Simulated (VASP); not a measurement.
Method: PBEsol GGA, VASP's PBE PAW potentials (set 64) (plane waves; VASP).

VASP input:

**KPOINTS**
```
Regular mesh
0
Gamma
 9 9 3
0 0 0
```

### POSCAR
```
SiC
1.0
  1.5550609188  -2.6934446044   0.0000000000
  1.5550609188   2.6934446044   0.0000000000
  0.0000000000   0.0000000000  10.1814558797
Si C
4 4
Cartesian
  0.0000000000   0.0000000000   0.0031011493
  0.0000000000   0.0000000000   5.0938290891
  1.5550609188  -0.8978166638   7.6385653743
  1.5550609188   0.8978166638   2.5478374345
  0.0000000000   0.0000000000   8.2759312200
  0.0000000000   0.0000000000   3.1852032801
  1.5550609188  -0.8978166638   5.7244103180
  1.5550609188   0.8978166638   0.6336823781
```

### INCAR
```
SYSTEM = SiC
PREC = Accurate; ENCUT = 620; LREAL = .False.
LASPH = .True.
EDIFF = 1E-6; NELM = 100; ALGO = Normal
ISMEAR = 0; SIGMA = 0.05
GGA = PS
IBRION = 2; NSW = 40; ISIF = 4
EDIFFG = -0.005
LWAVE = .False.; LCHARG = .False.
```

POTCAR, in this order: Si C (PBE.64 set). Program: vasp_std.

What VASP printed:

File OSZICAR:
```
       N       E                     dE             d eps       ncg     rms          rms(c)
DAV:   1     0.103349370216E+03    0.10335E+03   -0.16283E+04  1008   0.156E+03
DAV:   2    -0.617619514444E+02   -0.16511E+03   -0.15467E+03  1412   0.240E+02
DAV:   3    -0.703293914191E+02   -0.85674E+01   -0.85008E+01  1243   0.551E+01
DAV:   4    -0.704796353219E+02   -0.15024E+00   -0.14997E+00  1259   0.823E+00
DAV:   5    -0.704831693121E+02   -0.35340E-02   -0.35327E-02  1238   0.123E+00    0.168E+01
DAV:   6    -0.639063776819E+02    0.65768E+01   -0.22307E+01  1173   0.224E+01    0.755E+00
DAV:   7    -0.636833512622E+02    0.22303E+00   -0.15546E+00  1372   0.636E+00    0.320E+00
DAV:   8    -0.636327364137E+02    0.50615E-01   -0.98472E-02  1193   0.179E+00    0.787E-01
DAV:   9    -0.636283714755E+02    0.43649E-02   -0.11135E-02  1218   0.615E-01    0.159E-01
DAV:  10    -0.636285950446E+02   -0.22357E-03   -0.82698E-04  1268   0.168E-01    0.673E-02
DAV:  11    -0.636286032676E+02   -0.82230E-05   -0.86182E-05  1223   0.634E-02    0.133E-02
DAV:  12    -0.636286041853E+02   -0.91769E-06   -0.42735E-06  1215   0.128E-02
   1 F= -.63628604E+02 E0= -.63628604E+02  d E =-.636286E+02
       N       E                     dE             d eps       ncg     rms          rms(c)
DAV:   1    -0.636286139836E+02   -0.10716E-04   -0.24057E-03  1138   0.336E-01    0.186E-02
DAV:   2    -0.636286117517E+02    0.22318E-05   -0.63064E-05  1238   0.519E-02    0.942E-03
DAV:   3    -0.636286087186E+02    0.30331E-05   -0.56502E-06  1228   0.168E-02    0.364E-03
DAV:   4    -0.636286084624E+02    0.25626E-06   -0.21156E-06   946   0.889E-03
   2 F= -.63628608E+02 E0= -.63628608E+02  d E =-.427709E-05
       N       E                     dE             d eps       ncg     rms          rms(c)
DAV:   1    -0.636286143102E+02   -0.55916E-05   -0.43945E-04  1108   0.143E-01    0.763E-03
DAV:   2    -0.636286137479E+02    0.56229E-06   -0.11906E-05  1243   0.226E-02    0.408E-03
DAV:   3    -0.636286131289E+02    0.61902E-06   -0.98911E-07   749   0.741E-03
   3 F= -.63628613E+02 E0= -.63628613E+02  d E =-.894362E-05
```

**OUTCAR**
```
------------------------ aborting loop because EDIFF is reached ----------------------------------------
  FORCE on cell =-STRESS in cart. coord.  units (eV):
  Direction    XX          YY          ZZ          XY          YZ          ZX
  --------------------------------------------------------------------------------------
  Total       -3.3667472     -3.3667474     -3.3844069      0.0000000     -0.0000000      0.0000000
  in kB      -63.2449353    -63.2449392    -63.5766761      0.0000000     -0.0000000      0.0000000
  external PRESSURE =     -63.3555169 kB  Pullay stress =       0.0000000 kB
  volume of cell :       85.29
      direct lattice vectors                 reciprocal lattice vectors
     1.554992438 -2.693325990  0.000000000     0.321544972 -0.185644071  0.000000000
     1.554992438  2.693325990  0.000000000     0.321544972  0.185644071  0.000000000
     0.000000000  0.000000000 10.182352680     0.000000000  0.000000000  0.098209130
  FREE ENERGIE OF THE ION-ELECTRON SYSTEM (eV)
  ---------------------------------------------------
  free  energy   TOTEN  =       -63.6286131289 eV

  energy  without entropy=      -63.6286131289  energy(sigma->0) =      -63.62861313

 reached required accuracy - stopping structural energy minimisation
```
(Selected blocks of OUTCAR.)

### CONTCAR
```
SiC
   1.00000000000000
     1.5549924376452409   -2.6933259895845758    0.0000000000000000
     1.5549924376452409    2.6933259895845758    0.0000000000000000
     0.0000000000000000    0.0000000000000000   10.1823526802108084
  Si              C
     4     4
Direct
     0.0000000000000000    0.0000000000000000    0.0003019591545820
     0.0000000000000000    0.0000000000000000    0.5003019591545820
     0.6666669999999968    0.3333330000000032    0.7502695387488066
     0.3333330000000032    0.6666669999999968    0.2502695387488068
     0.0000000000000000    0.0000000000000000    0.8128514799390100
     0.0000000000000000    0.0000000000000000    0.3128514799390100
     0.6666669999999968    0.3333330000000032    0.5622070221576023
     0.3333330000000032    0.6666669999999968    0.0622070221576023
```

The compound is SiC in the 4h structure. This cell is one point of a volume scan, at 1.03 of the reference volume. Symmetry was kept, so distortions that lower it aren't found.
